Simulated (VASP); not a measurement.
These are PBE GGA, VASP's PBE PAW potentials (set 64) (plane waves; VASP) values and carry that method's errors.

The input files of a VASP run:

**POSCAR**
```
Sb in layer 2 of a Ge(100) film
1.0
  8.1458700000   0.0000000000   0.0000000000
  0.0000000000   8.1458700000   0.0000000000
  0.0000000000   0.0000000000  31.3220000000
Ge Sb H
43 1 16
direct
  0.9999750608   0.0000139269   0.2705234681
  0.2499299127   0.0000142627   0.3155553133
  0.2499097848   0.2498750583   0.3616680215
  0.0000081496   0.2503298288   0.4077781832
  0.9997017200   0.0000607680   0.4536900414
  0.2499378034   0.0000484124   0.4995127450
  0.2499086278   0.2493021856   0.5454537459
  0.9995765255   0.2536697870   0.5913238217
  0.9841737237   0.0000660636   0.6355085751
  0.2501414773   0.2667038467   0.7327592178
  0.9999543667   0.5000144423   0.2705346995
  0.2499216093   0.5000161691   0.3155977596
  0.2499105681   0.7501527186   0.3616693480
  0.0000111842   0.7497652510   0.4077851058
  0.9996500585   0.5000279633   0.4538324323
  0.2499244343   0.5000032146   0.4996851282
  0.2498392023   0.7507268768   0.5454452659
  0.9995942481   0.7463042491   0.5913435662
  0.9963944631   0.5000320641   0.6380915661
  0.2499563839   0.5000313936   0.6826948150
  0.2500306765   0.7339469771   0.7326368377
  0.4998559634   0.0000138736   0.2705190995
  0.7499157494   0.0000148313   0.3155735687
  0.7499310859   0.2499631047   0.3616810230
  0.4998374915   0.2503135923   0.4077711302
  0.5001359125   0.0000548925   0.4536849893
  0.7499113671   0.0000070139   0.4999055012
  0.7501214862   0.2509965762   0.5454897430
  0.5004883084   0.2537414841   0.5912799854
  0.5181614326   0.0000561532   0.6352280755
  0.7509095686   0.9999903808   0.6860266950
  0.7500014173   0.2520417003   0.7296980575
  0.4998748729   0.5000145343   0.2705349017
  0.7499204672   0.5000195655   0.3155841776
  0.7499295240   0.7500676583   0.3616829398
  0.4998337939   0.7497806823   0.4077780176
  0.5002876262   0.5000303221   0.4538301952
  0.7500312911   0.5000404458   0.4998733483
  0.7501312518   0.7490908094   0.5455132440
  0.5004767919   0.7461408025   0.5912795827
  0.5036421911   0.5000157692   0.6381303346
  0.7500582502   0.5000605274   0.6846127337
  0.7499046089   0.7478053822   0.7296543251
  0.2530009906   0.0004583299   0.6847550490
  0.9999536347   0.1503808315   0.2399219392
  0.9999521454   0.8496455725   0.2399210208
  0.4039346537   0.2512024617   0.7617220649
  0.0958232594   0.2506245266   0.7616452370
  0.9999494008   0.6503847796   0.2399297525
  0.9999498405   0.3496429599   0.2399293839
  0.4040227667   0.7490739003   0.7616577348
  0.0958773006   0.7496215088   0.7615580708
  0.4999257744   0.1503852510   0.2399197570
  0.4999273014   0.8496411554   0.2399188176
  0.8995114115   0.2493416281   0.7605326422
  0.6003258800   0.2492844453   0.7605215508
  0.4999285035   0.6503868655   0.2399296028
  0.4999280363   0.3496409393   0.2399292515
  0.8995611049   0.7506568632   0.7605381183
  0.6003005624   0.7507174206   0.7605256808
```

File KPOINTS:
```
K-points
0
Gamma
 3 3 1
```

**INCAR**
```
# general
SYSTEM  = Sb in layer 2 of a Ge(100) film
PREC    = Normal
ENCUT   = 450
LREAL   = Auto
LASPH   = .True.   # aspherical one-centre terms
SYMPREC = 1E-4

# electronic loop
EDIFF   = 1E-6   # SCF stop (eV)
NELM    = 100
NELMIN  = 4
ALGO    = Normal   # blocked Davidson
LMAXMIX = 4

# smearing
ISMEAR  = 0
SIGMA   = 0.05   # width (eV)

# functional
GGA     = PE

# spin
ISPIN   = 2   # spin-polarised
MAGMOM  = 60*0.0167
NUPDOWN = 1

# output
LWAVE   = .False.
LCHARG  = .False.
LORBIT  = 11   # lm-projected
LVHAR   = .True.

# other
LDIPOL  = .True.
IDIPOL  = 3
DIPOL   = 0.5 0.5 0.5
```

POTCAR, in this order: Ge Sb H (PBE.64 set). Program: vasp_std. Read from the step before: WAVECAR.

Output

**OSZICAR**
```
       N       E                     dE             d eps       ncg     rms          rms(c)
DAV:   1    -0.245096677352E+03   -0.24510E+03   -0.35834E-05  2656   0.168E-02    0.523E-03
DAV:   2    -0.245096673715E+03    0.36376E-05   -0.21558E-05  3256   0.201E-02    0.360E-03
DAV:   3    -0.245096672020E+03    0.16946E-05   -0.75774E-06  2760   0.144E-02    0.185E-03
DAV:   4    -0.245096671661E+03    0.35908E-06   -0.42993E-06  2680   0.632E-03
   1 F= -.24509667E+03 E0= -.24509569E+03  d E =-.195673E-02  mag=     1.0000
```

**OUTCAR**
```
------------------------ aborting loop because EDIFF is reached ----------------------------------------
  FORCE on cell =-STRESS in cart. coord.  units (eV):
  Direction    XX          YY          ZZ          XY          YZ          ZX
  --------------------------------------------------------------------------------------
  Total       17.3703182     17.8918034      2.3263168     -0.0119536     -0.0386107     -0.1179255
  in kB       13.3904114     13.7924134      1.7933085     -0.0092147     -0.0297641     -0.0909062
  external PRESSURE =       9.6587111 kB  Pullay stress =       0.0000000 kB
  volume of cell :     2078.38
      direct lattice vectors                 reciprocal lattice vectors
     8.145870000  0.000000000  0.000000000     0.122761596  0.000000000  0.000000000
     0.000000000  8.145870000  0.000000000     0.000000000  0.122761596  0.000000000
     0.000000000  0.000000000 31.322000000     0.000000000  0.000000000  0.031926441
 POSITION                                       TOTAL-FORCE (eV/Angst)
 -----------------------------------------------------------------------------------
      8.14567      0.00011      8.47334        -0.007337      0.000928     -0.081074
      2.03590      0.00012      9.88382        -0.004438      0.000584      0.008420
      2.03573      2.03545     11.32817        -0.004706      0.004049      0.000041
      0.00007      2.03915     12.77243        -0.007308     -0.002988     -0.047103
      8.14344      0.00050     14.21048        -0.003568     -0.005531     -0.015580
      2.03596      0.00039     15.64574        -0.004992     -0.003141     -0.060953
      2.03572      2.03078     17.08470        -0.003293      0.021084      0.004410
      8.14242      2.06636     18.52144         0.010018     -0.053630     -0.007113
      8.01695      0.00054     19.90540         0.052549      0.001217      0.028776
      2.03762      2.17253     22.95148        -0.018498     -0.022149      0.064762
      8.14550      4.07305      8.47369        -0.004403      0.001038     -0.077133
      2.03583      4.07307      9.88515        -0.004409      0.001078      0.012837
      2.03574      6.11065     11.32821        -0.004719     -0.001548      0.000966
      0.00009      6.10749     12.77265        -0.006625      0.007001     -0.046460
      8.14302      4.07316     14.21494         0.027515     -0.002595     -0.052169
      2.03585      4.07296     15.65114         0.002258      0.000883     -0.038087
      2.03516      6.11532     17.08444        -0.001982     -0.018735      0.003220
      8.14256      6.07930     18.52206         0.013301      0.062517     -0.004070
      8.11650      4.07320     19.98630         0.066663     -0.004580      0.038184
      2.03611      4.07319     21.38337         0.015550      0.010356      0.049042
      2.03672      5.97864     22.94765         0.019746      0.007891      0.082272
      4.07176      0.00011      8.47320         0.001911      0.000919     -0.082702
      6.10872      0.00012      9.88440        -0.003954      0.000774      0.010836
      6.10884      2.03617     11.32857        -0.004227      0.003329      0.005261
      4.07161      2.03902     12.77221        -0.000771     -0.001510     -0.047778
      4.07404      0.00045     14.21032         0.006275     -0.008723     -0.011023
      6.10868      0.00006     15.65804        -0.001720      0.002644     -0.047035
      6.11039      2.04459     17.08583        -0.000800      0.008329     -0.042679
      4.07691      2.06695     18.52007         0.000875     -0.041667     -0.014429
      4.22088      0.00046     19.89661         0.028480     -0.003993     -0.013923
      6.11681      8.14579     21.48773         0.014086     -0.000093     -0.043973
      6.10941      2.05310     22.85560        -0.009324     -0.048546      0.049595
      4.07192      4.07305      8.47369        -0.000999      0.001044     -0.078673
      6.10875      4.07309      9.88473        -0.004486      0.000979      0.013500
      6.10883      6.10995     11.32863        -0.004282     -0.000598      0.006643
      4.07158      6.10762     12.77242        -0.001296      0.005258     -0.047515
      4.07528      4.07318     14.21487        -0.026943      0.003015     -0.049805
      6.10966      4.07326     15.65703        -0.000291      0.003514     -0.148004
      6.11047      6.10200     17.08657         0.000521     -0.007400     -0.040951
      4.07682      6.07797     18.52006        -0.006119      0.052220     -0.012646
      4.10260      4.07306     19.98752        -0.068148     -0.005387      0.041412
      6.10988      4.07343     21.44344        -0.000767     -0.012862     -0.001094
      6.10863      6.09153     22.85423         0.007315      0.067715      0.075892
      2.06091      0.00373     21.44790        -0.058805     -0.029120     -0.000787
      8.14549      1.22498      7.51483        -0.000002     -0.022997      0.054286
      8.14548      6.92110      7.51481         0.000018      0.023938      0.054572
      3.29040      2.04626     23.85866        -0.024961      0.060086      0.059140
      0.78056      2.04155     23.85625         0.049445      0.045421      0.028135
      8.14546      5.29795      7.51508        -0.001100     -0.023913      0.055110
      8.14546      2.84815      7.51507        -0.001149      0.024720      0.055280
      3.29112      6.10186     23.85664        -0.050025     -0.059315      0.041006
      0.78100      6.10632     23.85352         0.039166     -0.041138      0.034066
      4.07233      1.22502      7.51477        -0.002574     -0.022828      0.054059
      4.07234      6.92107      7.51474        -0.002634      0.023786      0.054308
      7.32730      2.03110     23.82140         0.011998      0.006831      0.015991
      4.89018      2.03064     23.82106        -0.003658      0.003170      0.003972
      4.07235      5.29797      7.51508        -0.001571     -0.024085      0.055220
      4.07235      2.84813      7.51506        -0.001515      0.024888      0.055391
      7.32771      6.11475     23.82157        -0.009075     -0.008017     -0.002160
      4.88997      6.11525     23.82119        -0.000218     -0.004116     -0.001685
 -----------------------------------------------------------------------------------
    total drift:                                0.070764     -0.019504     -0.242700
  FREE ENERGIE OF THE ION-ELECTRON SYSTEM (eV)
  ---------------------------------------------------
  free  energy   TOTEN  =      -245.0966716611 eV

  energy  without entropy=     -245.0947149330  energy(sigma->0) =     -245.09569330

 total charge

# of ion       s       p       d       tot
------------------------------------------
    1        1.103   1.361   0.080   2.544
    2        1.122   1.235   0.053   2.411
    3        1.132   1.210   0.055   2.396
    4        1.135   1.208   0.055   2.397
    5        1.136   1.207   0.055   2.397
    6        1.139   1.209   0.055   2.403
    7        1.140   1.204   0.055   2.399
    8        1.138   1.210   0.056   2.404
    9        1.153   1.188   0.055   2.397
   10        1.113   1.348   0.081   2.542
   11        1.103   1.361   0.080   2.544
   12        1.122   1.234   0.053   2.410
   13        1.132   1.210   0.055   2.396
   14        1.135   1.207   0.055   2.397
   15        1.136   1.209   0.055   2.399
   16        1.141   1.205   0.055   2.401
   17        1.140   1.204   0.055   2.399
   18        1.138   1.210   0.056   2.404
   19        1.139   1.213   0.056   2.408
   20        1.136   1.228   0.056   2.420
   21        1.113   1.348   0.081   2.542
   22        1.103   1.361   0.080   2.544
   23        1.123   1.234   0.053   2.410
   24        1.132   1.209   0.054   2.396
...
```
(Selected blocks of OUTCAR.)

This is a static run: its electronic loop converged and the atoms were not moved. The geometry is not fully relaxed, with forces of up to 0.15 eV/Å left.

The cell is a thin slab with vacuum, built from Ge (diamond).
